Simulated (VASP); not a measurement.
Computed with PBE GGA with D3 dispersion (Becke-Johnson damping), VASP's PBE PAW potentials (set 64) (plane waves; VASP 6.6.1).

The input files of a VASP run:

**POSCAR**
```
MoTe2 on Ti
1
    6.0968190000     0.0000000000     0.0000000000
   -3.0484090000     5.2800000000     0.0000000000
    0.0000000000     0.0000000000    28.5216800000
Ti Te Mo
16 6 3
Direct
  0.3333330000   0.1666670000   0.2864632643
  0.3333330000   0.1666670000   0.4336820411
  0.1816007731   0.3510401235   0.3571108853
  0.2043852820   0.3625735687   0.5064358494
  0.3276607730   0.6716253230   0.2848746316
  0.3419699939   0.7045370958   0.4354226740
  0.1489598765   0.8305596496   0.3571108853
  0.1374264313   0.8418107133   0.5064358494
  0.8439635500   0.1723392270   0.2848746316
  0.8625661018   0.1580300061   0.4354226740
  0.6694403504   0.3183992269   0.3571108853
  0.6581892867   0.2956147180   0.5064358494
  0.8283746770   0.6560364500   0.2848746316
  0.7954629042   0.6374338982   0.4354226740
  0.6666670000   0.8333330000   0.3554958256
  0.6666670000   0.8333330000   0.5094258122
  0.6660314880   0.5030151479   0.7198304686
  0.6665581867   0.5069593664   0.5916578269
  0.9969848521   0.1630163401   0.7198304686
  0.9930406336   0.1595988203   0.5916578269
  0.3369836599   0.8339685120   0.7198304686
  0.3404011797   0.8334418133   0.5916578269
  0.6675302978   0.1735140095   0.6568053499
  0.0059837117   0.8324697022   0.6568053499
  0.3264859905   0.4940162883   0.6568053499
```

KPOINTS:
```
Automatic
0
G
 5 5 1
0 0 0
```

**INCAR**
```
# general
SYSTEM  = MoTe2 on Ti
PREC    = Normal
ENCUT   = 350
LREAL   = Auto
LASPH   = .TRUE.
SYMPREC = 1E-4

# electronic loop
EDIFF   = 1E-5
NELM    = 100
NELMIN  = 4
ALGO    = Normal
LMAXMIX = 4

# smearing
ISMEAR  = 1
SIGMA   = 0.1

# functional
GGA     = PE
IVDW    = 12

# ions
IBRION  = 2
NSW     = 120
ISIF    = 2
EDIFFG  = -0.03

# output
LWAVE   = .TRUE.
LCHARG  = .FALSE.

# other
LDIPOL  = .TRUE.
IDIPOL  = 3
DIPOL   = 0.5 0.5 0.5
```

POTCAR, in this order: Ti Te Mo (PBE.64 set). Program: vasp_std.

The run wrote:

File OUTCAR:
```
 ion  position               nearest neighbor table
   1  0.333  0.167  0.286-   3 2.69   7 2.69  11 2.69   5 3.00   9 3.00  13 3.00   5 3.10   9 3.10
                            13 3.10
   2  0.333  0.167  0.434-   4 2.70   8 2.70  12 2.70   3 2.82   7 2.82  11 2.82   6 2.84  10 2.84
                            14 2.84
   3  0.182  0.351  0.357-   5 2.67   1 2.69   9 2.73  10 2.81   2 2.82   6 2.91  15 2.95   7 3.03
                            11 3.03   7 3.08  11 3.08  15 3.15
   4  0.204  0.363  0.506-   2 2.70  10 2.72   6 2.72  20 2.74  16 2.85   8 2.99  12 2.99   8 3.15
                            12 3.15
   5  0.328  0.672  0.285-   3 2.67  15 2.70   7 2.73  13 3.00   9 3.00   1 3.00   1 3.10  13 3.10
                             9 3.10
   6  0.342  0.705  0.435-   8 2.72   4 2.72  16 2.73   7 2.81   2 2.84  15 2.86   3 2.91  14 2.99
                            10 2.99  14 3.15  10 3.15
   7  0.149  0.831  0.357-  13 2.67   1 2.69   5 2.73   6 2.81   2 2.82  14 2.91  15 2.95   3 3.03
                            11 3.03   3 3.08  11 3.08  15 3.15
   8  0.137  0.842  0.506-   2 2.70   6 2.72  14 2.72  22 2.74  16 2.85   4 2.99  12 2.99   4 3.15
                            12 3.15
   9  0.844  0.172  0.285-  11 2.67  15 2.70   3 2.73  13 3.00   5 3.00   1 3.00   1 3.10  13 3.10
                             5 3.10
  10  0.863  0.158  0.435-   4 2.72  12 2.72  16 2.73   3 2.81   2 2.84  15 2.86  11 2.91  14 2.99
                             6 2.99  14 3.15   6 3.15
  11  0.669  0.318  0.357-   9 2.67   1 2.69  13 2.73  14 2.81   2 2.82  10 2.91  15 2.95   3 3.03
                             7 3.03   3 3.08   7 3.08  15 3.15
  12  0.658  0.296  0.506-   2 2.70  14 2.72  10 2.72  18 2.74  16 2.85   4 2.99   8 2.99   4 3.15
                             8 3.15
  13  0.828  0.656  0.285-   7 2.67  15 2.70  11 2.73   9 3.00   5 3.00   1 3.00   1 3.10   9 3.10
                             5 3.10
  14  0.795  0.637  0.435-  12 2.72   8 2.72  16 2.73  11 2.81   2 2.84  15 2.86   7 2.91  10 2.99
                             6 2.99  10 3.15   6 3.15
  15  0.667  0.833  0.355-  13 2.70   9 2.70   5 2.70  14 2.86  10 2.86   6 2.86  11 2.95   7 2.95
                             3 2.95  11 3.15   7 3.15   3 3.15
  16  0.667  0.833  0.509-  14 2.73  10 2.73   6 2.73  12 2.85   8 2.85   4 2.85  18 3.08  20 3.08
                            22 3.08
  17  0.666  0.503  0.720-  23 2.70  24 2.72  25 2.72  21 3.48  19 3.48  21 3.53  19 3.53  19 3.54
                            21 3.54  18 3.66
  18  0.667  0.507  0.592-  12 2.74  24 2.75  25 2.76  23 2.76  16 3.08  22 3.45  20 3.45  22 3.56
                            20 3.56  20 3.56  22 3.56  17 3.66
  19  0.997  0.163  0.720-  25 2.70  23 2.72  24 2.72  17 3.48  21 3.48  21 3.53  17 3.53  17 3.54
                            21 3.54  20 3.66
  20  0.993  0.160  0.592-   4 2.74  23 2.75  24 2.76  25 2.76  16 3.08  18 3.45  22 3.45  22 3.56
                            18 3.56  18 3.56  22 3.56  19 3.66
  21  0.337  0.834  0.720-  24 2.70  25 2.72  23 2.72  17 3.48  19 3.48  19 3.53  17 3.53  19 3.54
                            17 3.54  22 3.66
  22  0.340  0.833  0.592-   8 2.74  25 2.75  23 2.76  24 2.76  16 3.08  18 3.45  20 3.45  20 3.56
                            18 3.56  20 3.56  18 3.56  21 3.66
  23  0.668  0.174  0.657-  17 2.70  19 2.72  21 2.72  20 2.75  22 2.76  18 2.76  24 3.48  25 3.48
  LATTYP: Found a hexagonal cell.
 ALAT       =     6.0968190000
 C/A-ratio  =     4.6781247729
 Subroutine PRICEL returns:
 Original cell was already a primitive cell.
 Subroutine GETGRP returns: Found  3 space group operations
The static configuration has the point symmetry C_1 .
 The point group associated with its full space group is C_3 .
The dynamic configuration has the point symmetry C_1 .
 Subroutine INISYM returns: Found  3 space group operations
 Subroutine IBZKPT returns following result:
 Found      5 irreducible k-points:

 Following reciprocal coordinates:
            Coordinates               Weight
  0.000000  0.000000  0.000000      1.000000
  0.200000  0.000000  0.000000      6.000000
  0.400000  0.000000  0.000000      6.000000
  0.200000  0.200000  0.000000      6.000000
  0.400000  0.200000  0.000000      6.000000
   k-points           NKPTS =      5   k-points in BZ     NKDIM =      5   number of bands    NBANDS=     72
   number of dos      NEDOS =    301   number of ions     NIONS =     25
   total plane-waves  NPLWV = 109760
   dimension x,y,z NGX =    28 NGY =   28 NGZ =  140
   dimension x,y,z NGXF=    56 NGYF=   56 NGZF=  280
   ions per type =              16   6   3
   PREC   = normal    normal or accurate (medium, high low for compatibility)
   ISTART =      0    job   : 0-new  1-cont  2-samecut
   ICHARG =      2    charge: 1-file 2-atom 10-const
...
```

### OSZICAR
```
...
DAV:  14    -0.183454278405E+03    0.20091E+01   -0.14307E+01  1112   0.121E+01    0.221E+01
DAV:  15    -0.180983349068E+03    0.24709E+01   -0.64145E+00  1088   0.718E+00    0.195E+01
DAV:  16    -0.179762978822E+03    0.12204E+01   -0.15664E+00  1128   0.365E+00    0.183E+01
DAV:  17    -0.177762911614E+03    0.20001E+01   -0.26722E+00  1032   0.478E+00    0.160E+01
DAV:  18    -0.174211128839E+03    0.35518E+01   -0.91339E+00  1048   0.858E+00    0.104E+01
DAV:  19    -0.173575474882E+03    0.63565E+00   -0.13320E+00  1056   0.324E+00    0.856E+00
DAV:  20    -0.173554484718E+03    0.20990E-01   -0.93936E-02  1096   0.730E-01    0.847E+00
DAV:  21    -0.173413503054E+03    0.14098E+00   -0.23974E-01  1160   0.111E+00    0.794E+00
DAV:  22    -0.173174601844E+03    0.23890E+00   -0.34137E-01  1008   0.160E+00    0.719E+00
DAV:  23    -0.172549463208E+03    0.62514E+00   -0.61611E+00  1088   0.589E+00    0.512E+00
DAV:  24    -0.172448873420E+03    0.10059E+00   -0.62009E-01  1072   0.187E+00    0.442E+00
DAV:  25    -0.172396145422E+03    0.52728E-01   -0.81350E-02  1088   0.668E-01    0.408E+00
DAV:  26    -0.172462195416E+03   -0.66050E-01   -0.43301E-01  1032   0.200E+00    0.452E+00
DAV:  27    -0.172284604363E+03    0.17759E+00   -0.20753E+00  1008   0.347E+00    0.260E+00
DAV:  28    -0.172229024003E+03    0.55580E-01   -0.58133E-01  1000   0.246E+00    0.205E+00
DAV:  29    -0.172245566664E+03   -0.16543E-01   -0.11153E-01  1056   0.917E-01    0.235E+00
DAV:  30    -0.172217958959E+03    0.27608E-01   -0.56472E-02  1112   0.693E-01    0.173E+00
DAV:  31    -0.172215709393E+03    0.22496E-02   -0.13365E-02   952   0.363E-01    0.133E+00
DAV:  32    -0.172210790606E+03    0.49188E-02   -0.10732E-02  1160   0.271E-01    0.113E+00
DAV:  33    -0.172208739386E+03    0.20512E-02   -0.30112E-03  1120   0.153E-01    0.102E+00
DAV:  34    -0.172197450402E+03    0.11289E-01   -0.32042E-02  1112   0.502E-01    0.541E-01
DAV:  35    -0.172195983992E+03    0.14664E-02   -0.96930E-03  1144   0.282E-01    0.325E-01
DAV:  36    -0.172195221735E+03    0.76226E-03   -0.37547E-03  1048   0.174E-01    0.217E-01
DAV:  37    -0.172195117126E+03    0.10461E-03   -0.46406E-04  1064   0.713E-02    0.151E-01
DAV:  38    -0.172195092076E+03    0.25050E-04   -0.44132E-04  1160   0.647E-02    0.110E-01
DAV:  39    -0.172195108124E+03   -0.16047E-04   -0.36853E-04  1056   0.667E-02    0.670E-02
DAV:  40    -0.172195131617E+03   -0.23493E-04   -0.79829E-05   792   0.220E-02    0.639E-02
DAV:  41    -0.172195156938E+03   -0.25321E-04   -0.18246E-05   568   0.130E-02    0.535E-02
DAV:  42    -0.172195183941E+03   -0.27003E-04   -0.10139E-05   496   0.106E-02    0.430E-02
DAV:  43    -0.172195195532E+03   -0.11591E-04   -0.25453E-05   624   0.191E-02    0.347E-02
DAV:  44    -0.172195202956E+03   -0.74247E-05   -0.65892E-06   480   0.105E-02
   1 F= -.18491708E+03 E0= -.18491758E+03  d E =-.184917E+03
       N       E                     dE             d eps       ncg     rms          rms(c)
DAV:   1    -0.172196318547E+03   -0.11230E-02   -0.55372E-02   720   0.681E-01    0.792E-02
DAV:   2    -0.172196750324E+03   -0.43178E-03   -0.44498E-03  1064   0.186E-01    0.149E-01
DAV:   3    -0.172196984080E+03   -0.23376E-03   -0.10664E-02  1200   0.255E-01    0.162E-01
DAV:   4    -0.172196571874E+03    0.41221E-03   -0.91193E-03  1152   0.220E-01    0.111E-01
DAV:   5    -0.172196440144E+03    0.13173E-03   -0.21648E-03  1040   0.123E-01    0.759E-02
DAV:   6    -0.172196333162E+03    0.10698E-03   -0.85513E-04  1088   0.847E-02    0.243E-02
DAV:   7    -0.172196355496E+03   -0.22334E-04   -0.31355E-04  1032   0.481E-02    0.353E-02
DAV:   8    -0.172196337202E+03    0.18294E-04   -0.19549E-04   960   0.427E-02    0.119E-02
DAV:   9    -0.172196342477E+03   -0.52742E-05   -0.56592E-05   776   0.206E-02
   2 F= -.18491830E+03 E0= -.18491886E+03  d E =-.122039E-02
       N       E                     dE             d eps       ncg     rms          rms(c)
DAV:   1    -0.172197457109E+03   -0.11199E-02   -0.41059E-01   720   0.186E+00    0.201E-01
DAV:   2    -0.172199614292E+03   -0.21572E-02   -0.25200E-02  1064   0.460E-01    0.346E-01
DAV:   3    -0.172204059974E+03   -0.44457E-02   -0.81353E-02  1216   0.668E-01    0.504E-01
DAV:   4    -0.172198268477E+03    0.57915E-02   -0.60859E-02  1216   0.607E-01    0.192E-01
DAV:   5    -0.172197832126E+03    0.43635E-03   -0.83412E-03  1040   0.244E-01    0.142E-01
DAV:   6    -0.172197622162E+03    0.20996E-03   -0.46348E-03  1008   0.169E-01    0.889E-02
DAV:   7    -0.172197758714E+03   -0.13655E-03   -0.30182E-03  1184   0.167E-01    0.112E-01
DAV:   8    -0.172197486773E+03    0.27194E-03   -0.12354E-03  1144   0.115E-01    0.338E-02
DAV:   9    -0.172197504228E+03   -0.17454E-04   -0.52144E-04  1088   0.583E-02    0.458E-02
DAV:  10    -0.172197478069E+03    0.26159E-04   -0.24760E-04   960   0.426E-02    0.110E-02
DAV:  11    -0.172197477425E+03    0.64391E-06   -0.21198E-05   568   0.142E-02
   3 F= -.18491965E+03 E0= -.18492033E+03  d E =-.257232E-02
       N       E                     dE             d eps       ncg     rms          rms(c)
DAV:   1    -0.172198432573E+03   -0.95450E-03   -0.62552E-02   720   0.730E-01    0.984E-02
DAV:   2    -0.172199612746E+03   -0.11802E-02   -0.11202E-02  1088   0.311E-01    0.244E-01
DAV:   3    -0.172198868324E+03    0.74442E-03   -0.14498E-02  1112   0.320E-01    0.152E-01
DAV:   4    -0.172199103407E+03   -0.23508E-03   -0.13821E-02  1208   0.274E-01    0.176E-01
DAV:   5    -0.172198489197E+03    0.61421E-03   -0.63461E-03  1088   0.192E-01    0.815E-02
DAV:   6    -0.172198389973E+03    0.99224E-04   -0.82746E-04  1024   0.769E-02    0.321E-02
DAV:   7    -0.172198405707E+03   -0.15734E-04   -0.34157E-04  1048   0.579E-02    0.380E-02
DAV:   8    -0.172198378152E+03    0.27555E-04   -0.20401E-04   984   0.451E-02    0.154E-02
DAV:   9    -0.172198380926E+03   -0.27740E-05   -0.71829E-05   808   0.237E-02
   4 F= -.18492047E+03 E0= -.18492119E+03  d E =-.813977E-03
       N       E                     dE             d eps       ncg     rms          rms(c)
DAV:   1    -0.172199061780E+03   -0.68363E-03   -0.12798E-01   720   0.104E+00    0.140E-01
DAV:   2    -0.172201058552E+03   -0.19968E-02   -0.19500E-02  1080   0.415E-01    0.329E-01
DAV:   3    -0.172199188548E+03    0.18700E-02   -0.19371E-02  1008   0.388E-01    0.128E-01
DAV:   4    -0.172200100492E+03   -0.91194E-03   -0.11508E-02  1120   0.256E-01    0.222E-01
DAV:   5    -0.172199528536E+03    0.57196E-03   -0.16407E-02  1192   0.305E-01    0.162E-01
DAV:   6    -0.172198970894E+03    0.55764E-03   -0.44403E-03  1080   0.167E-01    0.434E-02
DAV:   7    -0.172199013068E+03   -0.42174E-04   -0.71918E-04  1056   0.795E-02    0.582E-02
DAV:   8    -0.172198957733E+03    0.55335E-04   -0.49185E-04   976   0.673E-02    0.239E-02
DAV:   9    -0.172198957385E+03    0.34841E-06   -0.10146E-04   872   0.281E-02    0.217E-02
DAV:  10    -0.172198951680E+03    0.57053E-05   -0.56875E-05   768   0.210E-02
   5 F= -.18492091E+03 E0= -.18492170E+03  d E =-.125637E-02
       N       E                     dE             d eps       ncg     rms          rms(c)
DAV:   1    -0.172199883978E+03   -0.92659E-03   -0.33079E-02   720   0.531E-01    0.784E-02
DAV:   2    -0.172203286078E+03   -0.34021E-02   -0.24560E-02  1144   0.366E-01    0.379E-01
DAV:   3    -0.172200102812E+03    0.31833E-02   -0.29827E-02  1224   0.400E-01    0.111E-01
DAV:   4    -0.172199975391E+03    0.12742E-03   -0.40118E-03  1064   0.162E-01    0.731E-02
DAV:   5    -0.172199952903E+03    0.22488E-04   -0.15892E-03  1008   0.111E-01    0.657E-02
DAV:   6    -0.172199874566E+03    0.78337E-04   -0.46949E-04   992   0.636E-02    0.233E-02
DAV:   7    -0.172199885412E+03   -0.10847E-04   -0.22596E-04  1008   0.425E-02    0.327E-02
DAV:   8    -0.172199868418E+03    0.16994E-04   -0.14424E-04   960   0.359E-02    0.138E-02
DAV:   9    -0.172199867688E+03    0.73043E-06   -0.35683E-05   688   0.173E-02
   6 F= -.18492133E+03 E0= -.18492213E+03  d E =-.416747E-03
```

OUTCAR:
```
------------------------ aborting loop because EDIFF is reached ----------------------------------------
 Edisp (eV)  -12.72146
  FORCE on cell =-STRESS in cart. coord.  units (eV):
  Direction    XX          YY          ZZ          XY          YZ          ZX
  --------------------------------------------------------------------------------------
  Total     -20.30750   -20.30750    -0.27475    -0.00000     0.00000     0.00000
  in kB     -35.43682   -35.43682    -0.47944    -0.00000     0.00000     0.00000
  external pressure =      -23.78 kB  Pullay stress =        0.00 kB
  volume of cell :      918.15
      direct lattice vectors                 reciprocal lattice vectors
     6.096819000  0.000000000  0.000000000     0.164019959  0.094696954  0.000000000
    -3.048409000  5.280000000  0.000000000     0.000000000  0.189393939  0.000000000
     0.000000000  0.000000000 28.521680000     0.000000000  0.000000000  0.035061048
 POSITION                                       TOTAL-FORCE (eV/Angst)
 -----------------------------------------------------------------------------------
      1.52420      0.88000      8.15900        -0.000000     -0.000000     -0.008683
      1.52420      0.88000     12.37961        -0.000000     -0.000000      0.013376
      0.04612      1.85453     10.18430         0.007455     -0.001311     -0.001979
      0.12104      1.91104     14.44937         0.002079      0.002149     -0.000931
     -0.05671      3.55557      8.12534         0.007687      0.007101      0.001820
     -0.06579      3.71021     12.41751         0.007113     -0.001628     -0.013431
     -1.62912      4.39267     10.18430        -0.002592      0.007112     -0.001979
     -1.71553      4.42930     14.44937        -0.002901      0.000725     -0.000931
      4.63177      0.91133      8.12534         0.002306     -0.010208      0.001820
      4.77023      0.84187     12.41751        -0.004966     -0.005347     -0.013431
      3.10722      1.67280     10.18430        -0.004863     -0.005801     -0.001979
      3.11870      1.57965     14.44937         0.000822     -0.002875     -0.000931
      3.04596      3.45311      8.12534        -0.009993      0.003107      0.001820
      2.91658      3.36792     12.41751        -0.002147      0.006974     -0.013431
      1.52421      4.40000     10.14021        -0.000000     -0.000000     -0.001642
      1.52421      4.40000     14.52704        -0.000000     -0.000000     -0.020826
      2.52735      2.65419     20.52840        -0.005625      0.007075      0.010995
      2.51718      2.68167     16.87710         0.002265     -0.007858      0.012907
      5.58295      0.86165     20.52840        -0.003314     -0.008409      0.010995
      5.56425      0.83911     16.87710         0.005673      0.005891      0.012907
     -0.48928      4.40415     20.52840         0.008939      0.001334      0.010995
     -0.46040      4.39923     16.87710        -0.007938      0.001967      0.012907
      3.54133      0.91666     18.73189         0.002313      0.001201     -0.003456
     -2.50102      4.39479     18.73189        -0.000117     -0.002603     -0.003456
      0.48390      2.60855     18.73189        -0.002196      0.001403     -0.003456
 -----------------------------------------------------------------------------------
    total drift:                                0.000025      0.000003      0.069941
  FREE ENERGIE OF THE ION-ELECTRON SYSTEM (eV)
  ---------------------------------------------------
  free  energy   TOTEN  =      -184.9213265559 eV

  energy  without entropy=     -184.9237346192  energy(sigma->0) =     -184.92212924

 reached required accuracy - stopping structural energy minimisation
```
(Selected blocks of OUTCAR.)

CONTCAR:
```
MoTe2 on Ti
   1.00000000000000
     6.0968190000000000    0.0000000000000000    0.0000000000000000
    -3.0484089999999999    5.2800000000000002    0.0000000000000000
     0.0000000000000000    0.0000000000000000   28.5216799999999999
  Ti              Te              Mo
    16     6     3
Direct
     0.3333330000000032    0.1666669999999968    0.2860631306956097
     0.3333330000000032    0.1666669999999968    0.4340421314752494
     0.1831824756068967    0.3512361501447342    0.3570721859199746
     0.2008234973295747    0.3619401151013500    0.5066099695700683
     0.3274000117015016    0.6734036706116190    0.2848829141453820
     0.3405543079749495    0.7026917151333474    0.4353707644496518
     0.1487638498552658    0.8319453254621578    0.3570721859199746
     0.1380598848986499    0.8388823822282271    0.5066099695700683
     0.8460026589101128    0.1725999882984985    0.2848829141453820
     0.8621364070583987    0.1594456920250505    0.4353707644496518
     0.6680546745378422    0.3168175243931033    0.3570721859199746
     0.6611176177717729    0.2991765026704253    0.5066099695700683
     0.8265963293883810    0.6539973410898872    0.2848829141453820
     0.7973082848666526    0.6378635929416013    0.4353707644496518
     0.6666669999999968    0.8333330000000032    0.3555264030743137
     0.6666669999999968    0.8333330000000032    0.5093332047636409
     0.6658799712859150    0.5026882648999553    0.7197472523189908
     0.6668130097271009    0.5078912071535430    0.5917288455492261
     0.9973117351000447    0.1631917063859597    0.7197472523189908
     0.9921087928464570    0.1589218025735508    0.5917288455492261
     0.3368082936140402    0.8341200287140850    0.7197472523189908
     0.3410781974264492    0.8331869902728991    0.5917288455492261
     0.6676534420724588    0.1736095644655460    0.6567597781437639
     0.0059561223930800    0.8323465579275412    0.6567597781437639
     0.3263904355344541    0.4940438776069200    0.6567597781437639
```

The cell is a stack of 2H-MoTe2 and a four-layer slab of hcp Ti on one in-plane lattice. The Ti is stretched to fit MoTe2 and the cell was held fixed, so the relaxed Ti layers and the in-plane stress are those of a strained slab, not of free Ti.
